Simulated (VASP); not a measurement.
# SrCd (Fm-3m) in VASP: further runs

SrCd is run at these levels: PBE; tasks: single point.

Everything below comes from runs of VASP 6.6.1. Logs are shortened: lines on timing, memory, paths and dates and some standing lists are left out, and cuts for length are marked.

**1. The cell of the first run**

It takes space group Fm-3m (No. 225, cubic). The conventional cell has a = 6.109 Å, b = 6.109 Å, c = 6.109 Å, α = 90.00°, β = 90.00°, γ = 90.00°. Within 4.0 Å of Sr (site symmetry m-3m) lie 6 Cd at 3.05 Å. Within 4.0 Å of Cd (site symmetry m-3m) lie 6 Sr at 3.05 Å.

**2. Single point, PBE**

Input file INCAR:

```
ALGO = Normal ; EDIFF = 1E-6
ENCUT = 500 ; GGA = PE
GGA_COMPAT = F ; ISIF = 2
ISMEAR = 0 ; LASPH = T
LCHARG = F ; LREAL = F
LWAVE = F ; NBANDS = 18
NELM = 120 ; PREC = Accurate
SIGMA = 0.0807
```

Input file KPOINTS:

```
k-points
0
Gamma
  5 5 5
```

Input file POSCAR:

```
SrCd
1.0
    0.0000000000      3.0546660000      3.0546660000
    3.0546660000      0.0000000000      3.0546660000
    3.0546660000      3.0546660000      0.0000000000
Sr Cd
1 1
Direct
    0.0000000000      0.0000000000      0.0000000000
    0.5000000000      0.5000000000      0.5000000000
```

Potentials or basis: VASP PAW PBE potentials, release 64 (Sr_sv, Cd).

On the command line:

```bash
cat potpaw_PBE.64/Sr_sv/POTCAR potpaw_PBE.64/Cd/POTCAR > POTCAR
mpirun -np 1 vasp_std > vasp.out
```

OUTCAR:

```text
EDIFF = 1E-6
   ENCUT = 500
   GGA = PE
   ISIF = 2
   ISMEAR = 0
   LASPH = T
   LREAL = F
   NELM = 120
   PREC = Accurate

 ion  position               nearest neighbor table
   1  0.000  0.000  0.000-   2 3.05   2 3.05   2 3.05   2 3.05   2 3.05   2 3.05
   2  0.500  0.500  0.500-   1 3.05   1 3.05   1 3.05   1 3.05   1 3.05   1 3.05

  LATTYP: Found a face centered cubic cell.
 ALAT       =     6.1093320000

  Lattice vectors:

 A1 = (   0.0000000000,   3.0546660000,   3.0546660000)
 A2 = (   3.0546660000,   0.0000000000,   3.0546660000)
 A3 = (   3.0546660000,   3.0546660000,   0.0000000000)

Analysis of symmetry for initial positions (statically):
=====================================================================
 Subroutine PRICEL returns:
 Original cell was already a primitive cell.

 Routine SETGRP: Setting up the symmetry group for a
 face centered cubic supercell.

 Subroutine GETGRP returns: Found 48 space group operations
 (whereof 48 operations were pure point group operations)
 out of a pool of 48 trial point group operations.

The static configuration has the point symmetry O_h .

Analysis of symmetry for dynamics (positions and initial velocities):
=====================================================================
 Subroutine PRICEL returns:
 Original cell was already a primitive cell.

 Routine SETGRP: Setting up the symmetry group for a
 face centered cubic supercell.

 Subroutine GETGRP returns: Found 48 space group operations
 (whereof 48 operations were pure point group operations)
 out of a pool of 48 trial point group operations.

The dynamic configuration has the point symmetry O_h .

 Subroutine INISYM returns: Found 48 space group operations
 (whereof 48 operations are pure point group operations),
 and found     1 'primitive' translations

----------------------------------------------------------------------------------------

                                     Primitive cell

  volume of cell :      57.0061

  direct lattice vectors                    reciprocal lattice vectors
     0.000000000  3.054666000  3.054666000    -0.163684017  0.163684017  0.163684017
     3.054666000  0.000000000  3.054666000     0.163684017 -0.163684017  0.163684017
     3.054666000  3.054666000  0.000000000     0.163684017  0.163684017 -0.163684017

  length of vectors
     4.319950086  4.319950086  4.319950086     0.283509033  0.283509033  0.283509033

  position of ions in fractional coordinates (direct lattice)
     0.000000000  0.000000000  0.000000000
     0.500000000  0.500000000  0.500000000

  ion indices of the primitive-cell ions
   primitive index   ion index
                 1           1
                 2           2

----------------------------------------------------------------------------------------

 KPOINTS: k-points

Automatic generation of k-mesh.
 Grid dimensions read from file:
 generate k-points for:    5    5    5

 Generating k-lattice:

  Cartesian coordinates                     Fractional coordinates (reciprocal lattice)
    -0.032736803  0.032736803  0.032736803     0.200000000  0.000000000  0.000000000
     0.032736803 -0.032736803  0.032736803     0.000000000  0.200000000  0.000000000
     0.032736803  0.032736803 -0.032736803     0.000000000  0.000000000  0.200000000

  Length of vectors
     0.056701807  0.056701807  0.056701807

  Shift w.r.t. Gamma in fractional coordinates (k-lattice)
     0.000000000  0.000000000  0.000000000

 Subroutine IBZKPT returns following result:
 ===========================================

 Found     10 irreducible k-points:

 Following reciprocal coordinates:
            Coordinates               Weight
  0.000000  0.000000  0.000000      1.000000
  0.200000  0.000000  0.000000      8.000000
  0.400000  0.000000  0.000000      8.000000
  0.200000  0.200000  0.000000      6.000000
  0.400000  0.200000  0.000000     24.000000
 -0.400000  0.200000  0.000000     24.000000
 -0.200000  0.200000  0.000000     12.000000
  0.400000  0.400000  0.000000      6.000000
 -0.400000  0.400000  0.000000     12.000000
 -0.400000  0.400000  0.200000     24.000000
   k-points           NKPTS =     10   k-points in BZ     NKDIM =     10   number of bands    NBANDS=     18
   number of dos      NEDOS =    301   number of ions     NIONS =      2
   total plane-waves  NPLWV =  32768
   dimension x,y,z NGX =    32 NGY =   32 NGZ =   32
   dimension x,y,z NGXF=    64 NGYF=   64 NGZF=   64
   ions per type =               1   1
   NGX,Y,Z   is equivalent  to a cutoff of  12.31, 12.31, 12.31 a.u.
   NGXF,Y,Z  is equivalent  to a cutoff of  24.63, 24.63, 24.63 a.u.
 SYSTEM =  unknown system
   PREC   = accura    normal or accurate (medium, high low for compatibility)
   ISTART =      0    job   : 0-new  1-cont  2-samecut
   ICHARG =      2    charge: 1-file 2-atom 10-const
   ISPIN  =      1    spin polarized calculation?
   LNONCOLLINEAR =      F non collinear calculations
   LSORBIT =      F    spin-orbit coupling
   LASPH  =      T    aspherical Exc in radial PAW
   ENCUT  =  500.0 eV  36.75 Ry    6.06 a.u.   7.88  7.88  7.88*2*pi/ulx,y,z
   NELM   =    120;   NELMIN=  2; NELMDL= -5     # of ELM steps
   EDIFF  = 0.1E-05   stopping-criterion for ELM
   LREAL  =      F    real-space projection
   EDIFFG = 0.1E-04   stopping-criterion for IOM
   NSW    =      0    number of steps for IOM
   IBRION =     -1    ionic relax: 0-MD 1-quasi-New 2-CG
   NFREE  =      0    steps in history (QN), initial steepest desc. (CG)
   ISIF   =      2    stress and relaxation
   ISYM   =      2    0-nonsym 1-usesym 2-fastsym
   POTIM  = 0.5000    time-step for ionic-motion
   TEBEG  =    0.0;   TEEND  =   0.0 temperature during run
   PSTRESS=    0.0 pullay stress
   NELECT =      22.0000    total number of electrons
   NUPDOWN=      -1.0000    fix difference up-down
   EMIN   =  10.00;   EMAX   =-10.00  energy-range for DOS
   EFERMI =   0.00;   METHOD = LEGACY
   ISMEAR =     0;   SIGMA  =   0.08  broadening in eV -4-tet -1-fermi 0-gaus
   EFERMI_NEDOS =   21; number of points for ismear=-14 and -15
   IALGO  =     38    algorithm
   IMIX   =      4    mixing-type and parameters
     AMIX     =   0.40;   BMIX     =  1.00
     AMIX_MAG =   1.60;   BMIX_MAG =  1.00
  volume/ion in A,a.u.               =      28.50       192.35
  Fermi-wavevector in a.u.,A,eV,Ry     =   1.191906  2.252376 19.328978  1.420640
  Thomas-Fermi vector in A             =   2.327957
   LORBIT       =      0    0 simple, 1 ext, 2 COOP (PROOUT), +10 PAW based schemes
   GGA     = PE    functional components
   LHFCALC =     F    Hartree Fock is set to
   AEXX    =    0.0000 exact exchange contribution
   IVDW    =     0    specifies the selected vdW correction
   LEPSILON=     F    determine dielectric tensor
   LRPA    =     F    only Hartree local field effects (RPA)
 non-spin polarized calculation
 Gauss-broadening in eV      SIGMA  =   0.08
  energy-cutoff  :      500.00
  volume of cell :       57.01
 maximum number of plane-waves:      1459
   NGX = 15   NGY = 15   NGZ = 15

 number of electron      22.0000005 magnetization

 Free energy of the ion-electron system (eV)
  ---------------------------------------------------
  ext. energy  EPLUGINS =         0.00000000
  ---------------------------------------------------
  free energy    TOTEN  =        -1.96340170 eV

  energy without entropy =       -1.95287137  energy(sigma->0) =       -1.95813654

 E-fermi :   2.9469     XC(G=0):  -9.5993

 val. band max:        2.8832112541   @ k =  -0.4000   0.4000   0.0000
 cond. band min:       2.9893406349   @ k =  -0.4000   0.4000   0.2000
 fundamental gap:      0.1061293808
 Fermi energy:         2.9469189836

 k-point     1 :       0.0000    0.0000    0.0000
  band No.  band energies     occupation
      1     -32.5529      2.00000
      2     -14.5788      2.00000
      3     -14.5788      2.00000
      4     -14.5788      2.00000
      5      -6.4285      2.00000
      6      -6.4285      2.00000
[... 10 lines left out ...]
     17       8.1098      0.00000
     18       8.1098      0.00000

 k-point     2 :       0.2000    0.0000    0.0000
  band No.  band energies     occupation
      1     -32.5473      2.00000
      2     -14.6732      2.00000
      3     -14.6015      2.00000
      4     -14.6015      2.00000
      5      -6.3592      2.00000
      6      -6.3592      2.00000
[... 10 lines left out ...]
     17      10.6355      0.00000
     18      10.6358      0.00000

 k-point     3 :       0.4000    0.0000    0.0000
  band No.  band energies     occupation
      1     -32.5384      2.00000
      2     -14.8193      2.00000
      3     -14.6377      2.00000
      4     -14.6377      2.00000
      5      -6.2715      2.00000
      6      -6.2557      2.00000
[... 10 lines left out ...]
     17       9.5130      0.00000
     18      11.8831      0.00000

 k-point     4 :       0.2000    0.2000    0.0000
  band No.  band energies     occupation
      1     -32.5457      2.00000
      2     -14.6862      2.00000
      3     -14.6092      2.00000
      4     -14.6092      2.00000
      5      -6.4068      2.00000
      6      -6.3515      2.00000
[... 10 lines left out ...]
     17       9.2497      0.00000
     18      10.2019      0.00000

 k-point     5 :       0.4000    0.2000    0.0000
  band No.  band energies     occupation
      1     -32.5383      2.00000
      2     -14.7741      2.00000
      3     -14.6545      2.00000
      4     -14.6401      2.00000
      5      -6.3335      2.00000
      6      -6.3308      2.00000
[... 10 lines left out ...]
     17      10.1420      0.00000
     18      10.5891      0.00000

 k-point     6 :      -0.4000    0.2000    0.0000
  band No.  band energies     occupation
      1     -32.5353      2.00000
      2     -14.8042      2.00000
      3     -14.6854      2.00000
      4     -14.6515      2.00000
      5      -6.3030      2.00000
      6      -6.2641      2.00000
[... 10 lines left out ...]
     17      10.3656      0.00000
     18      10.6350      0.00000

 k-point     7 :      -0.2000    0.2000    0.0000
  band No.  band energies     occupation
      1     -32.5409      2.00000
      2     -14.7503      2.00000
      3     -14.6455      2.00000
      4     -14.6278      2.00000
      5      -6.3545      2.00000
      6      -6.2903      2.00000
[... 10 lines left out ...]
     17       9.3071      0.00000
     18      10.8649      0.00000

 k-point     8 :       0.4000    0.4000    0.0000
  band No.  band energies     occupation
      1     -32.5352      2.00000
      2     -14.7860      2.00000
      3     -14.6553      2.00000
      4     -14.6553      2.00000
      5      -6.3999      2.00000
      6      -6.3716      2.00000
[... 10 lines left out ...]
     17       8.9125      0.00000
     18       9.4526      0.00000

 k-point     9 :      -0.4000    0.4000    0.0000
  band No.  band energies     occupation
      1     -32.5334      2.00000
      2     -14.7711      2.00000
      3     -14.7090      2.00000
      4     -14.6624      2.00000
      5      -6.3651      2.00000
      6      -6.3553      2.00000
[... 10 lines left out ...]
     17       9.4844      0.00000
     18       9.5550      0.00000

 k-point    10 :      -0.4000    0.4000    0.2000
  band No.  band energies     occupation
      1     -32.5341      2.00000
      2     -14.7675      2.00000
      3     -14.7010      2.00000
      4     -14.6741      2.00000
      5      -6.3589      2.00000
      6      -6.3076      2.00000
[... 10 lines left out ...]
     17       8.9740      0.00000
     18      10.7694      0.00000

------------------------ aborting loop because EDIFF is reached ----------------------------------------

  FORCE on cell =-STRESS in cart. coord.  units (eV):
  Direction    XX          YY          ZZ          XY          YZ          ZX
  --------------------------------------------------------------------------------------
  -------------------------------------------------------------------------------------
  Total        4.7838583      4.7838583      4.7838583     -0.0000000     -0.0000000      0.0000000
  in kB      134.4521335    134.4521335    134.4521335     -0.0000000     -0.0000000      0.0000000
  external PRESSURE =     134.4521335 kB  Pullay stress =       0.0000000 kB

 VOLUME and BASIS-vectors are now :
 -----------------------------------------------------------------------------
  energy-cutoff  :      500.00
  volume of cell :       57.01
      direct lattice vectors                 reciprocal lattice vectors
     0.000000000  3.054666000  3.054666000    -0.163684017  0.163684017  0.163684017
     3.054666000  0.000000000  3.054666000     0.163684017 -0.163684017  0.163684017
     3.054666000  3.054666000  0.000000000     0.163684017  0.163684017 -0.163684017

 POSITION                                       TOTAL-FORCE (eV/Angst)
 -----------------------------------------------------------------------------------
      0.00000      0.00000      0.00000        -0.000000     -0.000000      0.000000
      3.05467      3.05467      3.05467         0.000000      0.000000     -0.000000
 -----------------------------------------------------------------------------------
    total drift:                                0.000000     -0.000000      0.000000

  FREE ENERGIE OF THE ION-ELECTRON SYSTEM (eV)
  ---------------------------------------------------
  free  energy   TOTEN  =        -1.9634017014 eV

  energy  without entropy=       -1.9528713747  energy(sigma->0) =       -1.95813654
```

It took 15 s on 1 thread of Intel Xeon Platinum 8259CL at 2.50GHz (Skylake/Cascade Lake), shared host; peak memory 0.17 GiB.

What came out:

```
Free energy            : -1.9634 eV
Pressure               : 13.4 GPa
Band gap on the k mesh : zero (bands 11 and 12 overlap by 2.88 eV)
```

Caveat: the cell stands under pressure.

**3. Single point, PBE**

Input file INCAR:

```
SYSTEM = SrCd
ALGO = Normal
EDIFF = 1E-6
ENCUT = 500
GGA = PE
GGA_COMPAT = .False.
ISIF = 2
ISMEAR = 0
LASPH = .True.
LCHARG = .True.
LELF = .True.
LREAL = .False.
LVHAR = .True.
LWAVE = .False.
NBANDS = 18
NELM = 120
PREC = Accurate
SIGMA = 0.0807
```

Input file KPOINTS:

```
k-points
0
Gamma
  5 5 5
  0 0 0
```

POSCAR is that of step 2.

Potentials or basis: VASP PAW PBE potentials, release 64 (Sr_sv, Cd).

On the command line:

```bash
cat potpaw_PBE.64/Sr_sv/POTCAR potpaw_PBE.64/Cd/POTCAR > POTCAR
mpirun -np 1 vasp_std > vasp.out
```

Run time: 14 s. Hardware: 1 thread of Intel Xeon Platinum 8259CL at 2.50GHz (Skylake/Cascade Lake), shared host; peak memory 0.17 GiB.

Results (log left out):

```yaml
Free_energy: -1.9634 eV
Pressure: 13.4 GPa
Band_gap_on_the_k_mesh: zero (bands 11 and 12 overlap by 2.88 eV)
```

Levels at points of the mesh, in eV from the Fermi level:
```csv
k point,band 8,band 9,band 10,band 11,band 12,band 13,band 14,band 15
"(0.00, 0.00, 0.00)",-9.27,-9.27,-6.22,2.82,2.82,2.82,4.33,4.33
```

Caveat: the cell stands under pressure.

The gap in the log of VASP goes by the Fermi energy; the results here count the filled bands.